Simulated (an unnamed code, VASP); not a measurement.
# Cross-check of HfTe2 between VASP and the unnamed code, part 2 of 2

One calculation is typed for both programs; each brings its own data sets. How far apart do they land? The cell is taken from a series of runs on this material, whose earlier steps may have relaxed, scaled, displaced or heated it; both programs get it as it stands.

VASP 6.6.1 and the unnamed code.

So far: The structure; VASP: zone-centre phonons, LDA.

## Step 3: unnamed code: zone-centre phonons, LDA

Level of this step: the unnamed code beside VASP: Kohn-Sham DFT, plane waves, LDA (unnamed code).

The unnamed code runs on its PAW soft_1 files.

The same cell, functional (in two slightly different forms), mesh and smearing now go to the unnamed code, which takes its cutoff from its data sets.

Input file input.yaml:

```yaml
crystal:
  lattice:
    - [3.8019208911, 0.0, 0.0]
    - [-1.9009604455, 3.424262478, 0.0]
    - [0.0, 0.0, 31.0]
  atoms:
    - { symbol: Hf, position: [0.3359966215, 0.6719932431, 0.3225806452] }
    - { symbol: Te, position: [0.6653350225, 0.3306700451, 0.3809312661] }
    - { symbol: Te, position: [0.6653350225, 0.3306700451, 0.2642300243] }
  periodic: [true, true, false]
kpoints:
  mp_grid: { grid: [12, 12, 1] }
hamiltonian:
  xc: lda
  pseudopotentials: { kind: paw, paw: { folder: soft_1 }, xc_functional: pbe }
scf:
  occupations: { method: gaussian, width: 0.02 }
output:
  eigenvalues: true
phonons:
  method: dfpt
```

Command:

```
> dft run input.yaml --threads 4 --pin off --max-ram 16384MiB --backend cpu --events-out ev --progress --plain --runs-dir out
```

Numbers of over 12 decimals in the logs are rounded to 6 here.

Log:

```text
Warning: crystal.symmetry: narrowed to the stabiliser of the run's FFT grids — unitary ops 4 → 2. A phonons.method: dfpt run fills in the rows of the dynamical matrix that it does not solve by its symmetry operations, which is exact only for operations that map its FFT grids onto themselves: filled in by any other, the frequencies could depend on the order in which like atoms are typed, or, by more than the grids' own error, on where the crystal sits among the grids' points. Excluded: 2 operations. The run can therefore solve more perturbations, solve them on more k-points, or both, and cost more. [rest of the remark cut]
Engine: dft, aarch64-unknown-linux-gnu
Pseudopotentials: kind: paw
Pseudopotential: Hf, paw, valence charge 26, recommended cutoff 420 eV (normal), soft_1/Hf.paw
Pseudopotential: Te, paw, valence charge 16, recommended cutoff 420 eV (normal), soft_1/Te.paw
Functional definition: SPW92
  exchange = slater_x
  correlation = pw_c
Crystal: 3 atoms, lattice volume = 403.582 Å³
Basis set: ecut = 420 eV, 7927 PW (Γ), exchange–correlation on 54×54×432 points (8 copies of the dense FFT grid, shifted against one another)
Bands: 35, of which v1, the nominal top of the filled ones, is band 29 counted from 1 (28 counted from 0)
Symmetry: 4 space group operations
k-points: 43 of 144 (irreducible under 2 space group operations, time reversal used)
Non-local potential: Hf, projectors of the file, l = 0: 3, l = 1: 2, l = 2: 2, l = 3: 3
Non-local potential: Te, projectors of the file, l = 0: 2, l = 1: 2, l = 2: 2, l = 3: 1
PAW form: soft (Blöchl's): semilocal exchange-correlation on the pseudo side does not see the compensation charge
PAW frozen core: Hf, regenerated for the run's functional, and the local potential with it (the file was generated under x = pbe(κ = 0.804, μ = 0.219515), c = pbe(β = 0.066725))
PAW frozen core: Te, regenerated for the run's functional, and the local potential with it (the file was generated under x = pbe(κ = 0.804, μ = 0.219515), c = pbe(β = 0.066725))
PAW one-centre angular grid: Hf, 590 points (default); XC on 64 Gauss nodes
PAW one-centre angular grid: Te, 590 points (default); XC on 64 Gauss nodes
Initial density: superposition of atomic densities (neutral atoms: chi_scale 0, normalization atom)
Initial wavefunctions: pseudopotential atomic-orbital guess
Functional: x = slater, c = lda
iter 1 solved again at ethr=2.03e-3 eV; its pass at ethr=3.10e-3 eV (dr2=1.18e0 eV) is discarded
SCF iter   1: F=—  HF=-29134.177488 eV  |F-HF|=—  |Δ(HF+E_count)|=         —  Δρ=1.41e-2  dr2=1.18e0  ethr=2.03e-3  ⟨swp⟩=1.4  Hψ=11912  notcnv=0
preconditioner: auto → Resta (q_TF=auto, 1.975 Å⁻¹)  ε∞=1.8  [insulator: Δε(μ)=0.393 eV  Ē_g=11.088 eV  σ=0.020 eV  W_gap=1.00  n_scr=52 (ndim 8)  ℏωp=10.1 eV  f_vac=0.751  D(μ)=0.00/eV (n_scr^D=0)  ε∞_Penn≈1.8  vacuum switching on, ρ_ref=8.9e-3 e/Å³]
SCF iter   2: F=—  HF=-29133.855340 eV  |F-HF|=—  |Δ(HF+E_count)|=   3.22e-1  Δρ=6.33e-3  dr2=2.11e-1  ethr=2.03e-3  ⟨swp⟩=4.0  Hψ=2755  notcnv=0
SCF iter   3: F=—  HF=-29133.841794 eV  |F-HF|=—  |Δ(HF+E_count)|=   1.35e-2  Δρ=3.85e-3  dr2=1.97e-1  ethr=3.63e-4  ⟨swp⟩=5.5  Hψ=4164  notcnv=0  defer=3
SCF iter   4: F=—  HF=-29133.810254 eV  |F-HF|=—  |Δ(HF+E_count)|=   3.15e-2  Δρ=1.35e-3  dr2=8.51e-3  ethr=3.41e-4  ⟨swp⟩=4.0  Hψ=2435  notcnv=0  defer=21
SCF iter   5: F=—  HF=-29133.809728 eV  |F-HF|=—  |Δ(HF+E_count)|=   5.26e-4  Δρ=4.20e-4  dr2=3.91e-4  ethr=1.47e-5  ⟨swp⟩=3.4  Hψ=3438  notcnv=0  defer=41
SCF iter   6: F=—  HF=-29133.809703 eV  |F-HF|=—  |Δ(HF+E_count)|=   2.50e-5  Δρ=1.56e-4  dr2=5.21e-5  ethr=6.74e-7  ⟨swp⟩=3.2  Hψ=3098  notcnv=0  defer=41
SCF iter   7: F=—  HF=-29133.809688 eV  |F-HF|=—  |Δ(HF+E_count)|=   1.52e-5  Δρ=6.52e-5  dr2=1.32e-5  ethr=8.99e-8  ⟨swp⟩=3.0  Hψ=3257  notcnv=0  defer=41
SCF iter   8: F=—  HF=-29133.809678 eV  |F-HF|=—  |Δ(HF+E_count)|=   1.06e-5  Δρ=2.58e-5  dr2=2.08e-6  ethr=2.28e-8  ⟨swp⟩=2.9  Hψ=3031  notcnv=0  defer=41
SCF iter   9: F=—  HF=-29133.809760 eV  |F-HF|=—  |Δ(HF+E_count)|=   8.20e-5  Δρ=3.45e-6  dr2=5.98e-8  ethr=3.58e-9  ⟨swp⟩=3.0  Hψ=3315  notcnv=0  defer=41
SCF iter  10: F=—  HF=-29133.809760 eV  |F-HF|=—  |Δ(HF+E_count)|=   2.39e-8  Δρ=1.27e-6  dr2=4.59e-9  ethr=1.03e-10  ⟨swp⟩=3.4  Hψ=3558  notcnv=0  defer=41
SCF iter  11: F=—  HF=-29133.809760 eV  |F-HF|=—  |Δ(HF+E_count)|=  7.57e-10  Δρ=1.04e-7  dr2=8.38e-11  ethr=7.92e-12  ⟨swp⟩=2.9  Hψ=3173  notcnv=0  defer=41
SCF iter  12: F=-29133.809760 eV  HF=-29133.809760 eV  |F-HF|=2.18e-11  |Δ(HF+E_count)|=  3.64e-11  Δρ=2.75e-8  dr2=4.76e-12  ethr=1.00e-12  ⟨swp⟩=18.2  Hψ=12113  notcnv=0
SCF 1 converged in 12 iterations: F = -29133.809760 eV  dr2 = 4.76e-12
  greatest PAW one-centre occupation: 0.999 electrons in one spin orbital (limit 2), on the Te atom at site 2 (counted from 0), in its partial waves of l = 2
DFPT response loops at Γ: preconditioner auto → none (partly filled bands, converged f_vac=0.757); β = 0.50; Broyden in place of MSR1
SCF converged after 12 iterations
Free energy (F): -29133.809760 eV
Harris-Foulkes:  -29133.809760 eV  (|F-HF|=2.18e-11)
Internal energy: -29133.809759 eV  (E = F + TS)
E sigma→0 (E₀):  -29133.809759 eV
Entropy (-TS):   -0.000000 eV (-0.000 meV/atom)
Fermi energy:    -5.560747 eV
--- Per-component energies (eV) ---
  E_band       = -1589.129945
  E_kinetic    = 754.788651
  E_local      = -153218.026474  (includes V_loc(G=0)·N_el)
  E_nonlocal   = 217.865968
  E_hartree    = 75990.684547
  E_xc         = -506.961403
  E_vxc        = -458.417963  (∫ρ·V_xc dr)
  E_paw        = -16494.140324  (= ΣΔE_a)
  E_vpaw       = -866.708974  (= ΣTr[D̂ρ^β])
  E_aug_tail   = 0.000259  (compensation charges beyond the density's cutoff)
  E_ewald      = 64118.164644
  E_core_change = 3.814372  (= ΣΔE_core)
  E_smearing   = -0.000000  (= −TS)
  E_closure    = 0.000000  (closes the sum)
  Σ components = -29133.809760   (vs F -29133.809760, Δ=0.00e0)
--- Band table (eV; the first three rows and the last of 43) ---
  k-point 0: bands = [... 25 lower, -6.5843, -6.4345, -5.9081, -5.6103, -4.2888, -2.3429, -2.3407, -2.2578, ... 2 higher]
  k-point 1: bands = [... 25 lower, -6.6075, -6.5350, -5.9477, -5.7420, -4.3748, -2.5633, -2.4475, -2.0979, ... 2 higher]
  k-point 2: bands = [... 25 lower, -7.0716, -6.4008, -6.0749, -6.0507, -4.6660, -2.7536, -2.4642, -2.2426, ... 2 higher]
  k-point 42: bands = [... 25 lower, -8.3052, -7.6740, -7.6084, -6.1735, -4.9145, -2.7731, -2.2673, -1.9734, ... 2 higher]
--- Phonons (Γ-DFPT): 9 representative perturbations + reference, on 43 of 144 k-points (Σ response iterations 38) ---
  ASR residual: 7.219e-5 → 0.000e0 eV/Å²; symmetrization residual: 1.127e-5 eV/Å²
  The last average, over the group as it would stand without the narrowing to the FFT grids, took up to 5.431e-6 eV/Å² of the zone centre's force constants
  ASR residual per site (eV/Å²): 7.22e-5 3.46e-5 4.57e-5
  Γ frequencies (cm⁻¹): 0.00 0.00 0.00 48.15 57.74 120.72 134.12 158.87 175.14
  non-analytic LO–TO correction: not included (Born effective charges unavailable; polar crystals: no LO–TO splitting at Γ)
```

Wall time 3.1 min (4 threads of Arm Neoverse V2, shared host); peak memory 2 GiB.

The column dr2 measures how far the density is from self-consistency, as an energy; F and HF (Harris–Foulkes) agree once it is small.

## Step 4: Comparison

Known differences besides the potentials themselves: the unnamed code cuts the interaction across the vacuum, VASP repeats the sheet without a dipole correction; the data sets hold 58 valence electrons in the unnamed code (on its PAW soft_1 files) and 22 in VASP; the cutoff is 420 eV in the unnamed code and 500 eV in VASP; VASP's log shows a relativistic correction to its local exchange, the unnamed code's none. Total energies have different zeros and are not compared.

Compared:

```csv
quantity,unnamed code,VASP,difference
optical mode 1 (cm⁻¹),48.1,47.0,+1.1
optical mode 2 (cm⁻¹),57.7,57.0,+1.25 %
optical mode 3 (cm⁻¹),120.7,120.6,+0.14 %
optical mode 4 (cm⁻¹),134.1,134.1,-0.01 %
optical mode 5 (cm⁻¹),158.9,159.5,-0.40 %
optical mode 6 (cm⁻¹),175.1,174.2,+0.52 %
```

Modes are paired by rising frequency, not by their patterns, so a pair may set unlike modes beside each other; they are those without the splitting of longitudinal modes. Where the cell holds vacuum, a pressure given here is an average over it and none of the material.

## Step 5: Summary of results

```json
{
  "r.m.s. difference of the optical zone-centre modes, each program's sorted by frequency (zone-centre phonons, LDA)": "0.71 cm⁻¹",
  "difference in optical mode 2 (zone-centre phonons, LDA)": "+1.2 %"
}
```

What this shows: The r.m.s. difference of the optical zone-centre modes, each program's sorted by frequency is 0.71 cm⁻¹ (zone-centre phonons, LDA). The data sets hold unlike numbers of valence electrons (58 in the unnamed code and 22 in VASP), so part of the differences may come from the potentials. Among the rows given in per cent, the largest difference of the zone-centre phonons, LDA pair is in optical mode 2, +1.2 %. Such differences can come from data sets, numerical settings and the points named under the comparisons, not from the functional's error against experiment.

[Lines on the potential files, build, host, timing and source positions are cut from VASP's logs without a mark.]

[Logs are printed without paths, hosts, clocks, repeated set-up lines and the standing remarks that a program may print on its own settings, such as how far it seeks lower states.]

[Hosts, paths, dates, database ids (printed as entryN), source tags and the programs' standing remarks are cut or masked in the printed files.]

[VASP runs that did not converge can be left out without a line of their own.]
